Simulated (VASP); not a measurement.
VASP input:

File POSCAR:
```
Eu
1
   -2.3358000000     2.3358000000     2.3358000000
    2.3358000000    -2.3358000000     2.3358000000
    2.3358000000     2.3358000000    -2.3358000000
Eu
1
Direct
  0.0000000000   0.0000000000   0.0000000000
```

KPOINTS:
```
Automatic mesh
0
Gamma
8 8 8
0 0 0
```

### INCAR
```
SYSTEM = Eu
PREC = Accurate
ENCUT = 180
EDIFF = 1E-6
NELM = 100
ALGO = Normal
LREAL = .FALSE.
LASPH = .TRUE.
ISMEAR = 1
SIGMA = 0.1
GGA = PE
LMAXMIX = 6
LWAVE = .FALSE.
LCHARG = .FALSE.
ISIF = 3
IBRION = 2
NSW = 40
EDIFFG = -0.01
```

POTCAR, in this order: Eu_2 (PBE.64 set). Program: vasp_std.

What VASP printed:

### standard output
```
...
 POSCAR found :  1 types and       1 ions
 Reading from existing POTCAR
 Reading from existing POTCAR
 LDA part: xc-table for (Slater+PW92), standard interpolation
 POSCAR, INCAR and KPOINTS ok, starting setup
 WAVECAR not read
 entering main loop
       N       E                     dE             d eps       ncg     rms          rms(c)
DAV:   1    -0.117979516175E+00   -0.11798E+00   -0.24917E+03   640   0.379E+02
DAV:   2    -0.176742951678E+01   -0.16495E+01   -0.16078E+01   600   0.302E+01
DAV:   3    -0.180685007513E+01   -0.39421E-01   -0.38533E-01   768   0.528E+00
DAV:   4    -0.180706795152E+01   -0.21788E-03   -0.21787E-03   624   0.337E-01
DAV:   5    -0.180706824365E+01   -0.29213E-06   -0.29209E-06   752   0.179E-02    0.607E+00
DAV:   6    -0.181778627352E+01   -0.10718E-01   -0.14264E-03   720   0.358E-01    0.362E+00
DAV:   7    -0.182363399970E+01   -0.58477E-02   -0.34496E-03   688   0.548E-01    0.534E-02
DAV:   8    -0.182366921736E+01   -0.35218E-04   -0.11261E-04   768   0.850E-02    0.140E-02
DAV:   9    -0.182367496264E+01   -0.57453E-05   -0.58352E-06   712   0.180E-02    0.501E-03
DAV:  10    -0.182367463521E+01    0.32743E-06   -0.15860E-06   640   0.964E-03
   1 F= -.18236746E+01 E0= -.18241812E+01  d E =-.182367E+01
 curvature:   0.00 expect dE= 0.000E+00 dE for cont linesearch  0.000E+00
 trial: gam= 0.00000 g(F)=  0.240E-62 g(S)=  0.330E-01 ort = 0.000E+00 (trialstep = 0.100E+01)
 search vector abs. value=  0.330E-01
 bond charge predicted
       N       E                     dE             d eps       ncg     rms          rms(c)
DAV:   1    -0.198699430701E+01   -0.16332E+00   -0.29758E+00   520   0.169E+01    0.153E+00
DAV:   2    -0.189025679078E+01    0.96738E-01   -0.94679E-02   696   0.293E+00    0.834E-01
DAV:   3    -0.184883244123E+01    0.41424E-01   -0.12064E-01   720   0.316E+00    0.373E-01
DAV:   4    -0.184875129089E+01    0.81150E-04   -0.10345E-03   568   0.264E-01    0.162E-01
DAV:   5    -0.184875796853E+01   -0.66776E-05   -0.23368E-04   712   0.120E-01    0.141E-02
DAV:   6    -0.184875458036E+01    0.33882E-05   -0.95655E-06   720   0.262E-02    0.494E-03
DAV:   7    -0.184875501642E+01   -0.43606E-06   -0.31771E-07   288   0.394E-03
   2 F= -.18487550E+01 E0= -.18485845E+01  d E =-.250804E-01
 trial-energy change:   -0.025080  1 .order   -0.025078   -0.033034   -0.017122
 step:   2.0761(harm=  2.0761)  dis= 0.00000  next Energy=    -1.857965 (dE=-0.343E-01)
 bond charge predicted
       N       E                     dE             d eps       ncg     rms          rms(c)
DAV:   1    -0.202777887084E+01   -0.17902E+00   -0.36657E+00   496   0.191E+01    0.172E+00
DAV:   2    -0.190929283959E+01    0.11849E+00   -0.11785E-01   696   0.331E+00    0.922E-01
DAV:   3    -0.185970209055E+01    0.49591E-01   -0.14688E-01   712   0.355E+00    0.407E-01
DAV:   4    -0.185964168046E+01    0.60410E-04   -0.12933E-03   544   0.293E-01    0.157E-01
DAV:   5    -0.185965028795E+01   -0.86075E-05   -0.28523E-04   720   0.142E-01    0.198E-02
DAV:   6    -0.185964560939E+01    0.46786E-05   -0.15135E-05   696   0.342E-02    0.647E-03
DAV:   7    -0.185964601329E+01   -0.40390E-06   -0.62579E-07   280   0.592E-03
   3 F= -.18596460E+01 E0= -.18592528E+01  d E =-.359714E-01
 curvature:  -1.04 expect dE=-0.146E-03 dE for cont linesearch -0.146E-03
 ZBRENT: extrapolating
 opt :   2.2313  next Energy=    -1.859814 (dE=-0.361E-01)
 bond charge predicted
       N       E                     dE             d eps       ncg     rms          rms(c)
DAV:   1    -0.186341234279E+01   -0.37667E-02   -0.79538E-02   528   0.282E+00    0.250E-01
DAV:   2    -0.186089433770E+01    0.25180E-02   -0.25235E-03   688   0.490E-01    0.134E-01
DAV:   3    -0.185982534288E+01    0.10690E-02   -0.32049E-03   712   0.529E-01    0.614E-02
DAV:   4    -0.185982711568E+01   -0.17728E-05   -0.28058E-05   624   0.443E-02    0.259E-02
DAV:   5    -0.185982987326E+01   -0.27576E-05   -0.67256E-06   696   0.212E-02    0.297E-03
DAV:   6    -0.185982940815E+01    0.46510E-06   -0.18644E-07   256   0.404E-03
   4 F= -.18598294E+01 E0= -.18595264E+01  d E =-.361548E-01
 curvature:  -1.19 expect dE=-0.402E-07 dE for cont linesearch -0.402E-07
 trial: gam= 0.00000 g(F)=  0.120E-60 g(S)=  0.339E-07 ort =-0.334E-04 (trialstep = 0.125E+01)
 search vector abs. value=  0.340E-07
 reached required accuracy - stopping structural energy minimisation
```

**OUTCAR**
```
------------------------ aborting loop because EDIFF is reached ----------------------------------------
  FORCE on cell =-STRESS in cart. coord.  units (eV):
  Direction    XX          YY          ZZ          XY          YZ          ZX
  --------------------------------------------------------------------------------------
  Total        0.0004836      0.0004836      0.0004836      0.0000000      0.0000000      0.0000000
  in kB        0.0178094      0.0178094      0.0178094      0.0000000      0.0000000      0.0000000
  external PRESSURE =       0.0178094 kB  Pullay stress =       0.0000000 kB
  volume of cell :       43.51
      direct lattice vectors                 reciprocal lattice vectors
    -2.215674591  2.215674591  2.215674591     0.000000000  0.225664907  0.225664907
     2.215674591 -2.215674591  2.215674591     0.225664907  0.000000000  0.225664907
     2.215674591  2.215674591 -2.215674591     0.225664907  0.225664907  0.000000000
 POSITION                                       TOTAL-FORCE (eV/Angst)
 -----------------------------------------------------------------------------------
      2.21567      2.21567      2.21567         0.000000      0.000000     -0.000000
 -----------------------------------------------------------------------------------
    total drift:                               -0.000000      0.000000     -0.000000
  FREE ENERGIE OF THE ION-ELECTRON SYSTEM (eV)
  ---------------------------------------------------
  free  energy   TOTEN  =        -1.8598294082 eV

  energy  without entropy=       -1.8589202985  energy(sigma->0) =       -1.85952637

 reached required accuracy - stopping structural energy minimisation
```
(Selected blocks of OUTCAR.)

A low ENCUT can bias a cell relaxation through Pulay stress. Does ENCUT = 180 spoil this one? Compare with the same run at ENCUT = 400.

Hardly. The relaxed volume is 43.51 Å^3 at ENCUT = 180 and 43.54 Å^3 at ENCUT = 400, and the energy per atom (σ→0) is only 0.001 eV/atom higher at the low cutoff. With the 4f electrons in the core, this potential is soft and needs few plane waves. Harder potentials need a higher cutoff, so test it before relaxing a cell.

The run at ENCUT = 400 (PBE GGA, plane waves, VASP's PBE PAW potentials (set 64)) converges, and its OSZICAR ends with
```
   4 F= -.18610345E+01 E0= -.18607255E+01  d E =-.350256E-01
```

The compound is Eu in the bcc structure. The 4f electrons are frozen in the core of the lanthanide potential, so the 4f levels and their magnetism are missing.
